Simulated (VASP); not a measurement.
VASP ran on this input.

File POSCAR:
```
PtTe2
1
    2.0553000000    -3.5598840000     0.0000000000
    2.0553000000     3.5598840000     0.0000000000
    0.0000000000     0.0000000000     5.3244000000
Te Pt
2 1
Direct
  0.3333330000   0.6666670000   0.2540000000
  0.6666670000   0.3333330000   0.7460000000
  0.0000000000   0.0000000000   0.0000000000
```

KPOINTS:
```
Automatic mesh
0
Gamma
7 7 5
0 0 0
```

### INCAR
```
SYSTEM = PtTe2
PREC = Accurate
ENCUT = 400
EDIFF = 1E-6
NELM = 100
ALGO = Normal
LREAL = .FALSE.
LASPH = .TRUE.
ISMEAR = 1
SIGMA = 0.1
GGA = PE
LMAXMIX = 6
LWAVE = .FALSE.
LCHARG = .FALSE.
ISIF = 2
ISPIN = 2
MAGMOM = 1.0 1.0 1.0 1.0
```

POTCAR, in this order: Te Pt (PBE.64 set). Program: vasp_std.

### Question
One choice in this input is risky. Which, and does it do harm here?

### Answer
The risk: MAGMOM holds more values than there are atoms. Here it does no harm: the run (PBE GGA, plane waves, VASP's PBE PAW potentials (set 64)) converges to the same energy and pressure as with the safe setting.
File OSZICAR:
```
       N       E                     dE             d eps       ncg     rms          rms(c)
DAV:   1     0.882953306339E+02    0.88295E+02   -0.77419E+03  2224   0.858E+02
DAV:   2    -0.980985717928E+01   -0.98105E+02   -0.95575E+02  2756   0.177E+02
DAV:   3    -0.134749210145E+02   -0.36651E+01   -0.36402E+01  2558   0.357E+01
DAV:   4    -0.135279044891E+02   -0.52983E-01   -0.52971E-01  3076   0.460E+00
DAV:   5    -0.135286388410E+02   -0.73435E-03   -0.73434E-03  2686   0.423E-01    0.131E+01
DAV:   6    -0.136508547913E+02   -0.12222E+00   -0.21561E+00  2269   0.125E+01    0.804E+00
DAV:   7    -0.135932317129E+02    0.57623E-01   -0.55813E-01  2244   0.678E+00    0.355E+00
DAV:   8    -0.135618153077E+02    0.31416E-01   -0.97593E-02  2365   0.256E+00    0.134E+00
DAV:   9    -0.135643351360E+02   -0.25198E-02   -0.82213E-03  2448   0.616E-01    0.400E-01
DAV:  10    -0.135649294085E+02   -0.59427E-03   -0.94545E-04  2361   0.206E-01    0.180E-01
DAV:  11    -0.135649198863E+02    0.95222E-05   -0.16426E-04  2566   0.785E-02    0.773E-02
DAV:  12    -0.135649190513E+02    0.83505E-06   -0.26400E-05  2388   0.307E-02    0.237E-02
DAV:  13    -0.135649180958E+02    0.95550E-06   -0.33206E-06  2427   0.135E-02
   1 F= -.13564918E+02 E0= -.13564357E+02  d E =-.168356E-02  mag=     0.0001
```

The compound is PtTe2 in the 1T layered structure. The cell was not relaxed at this level.
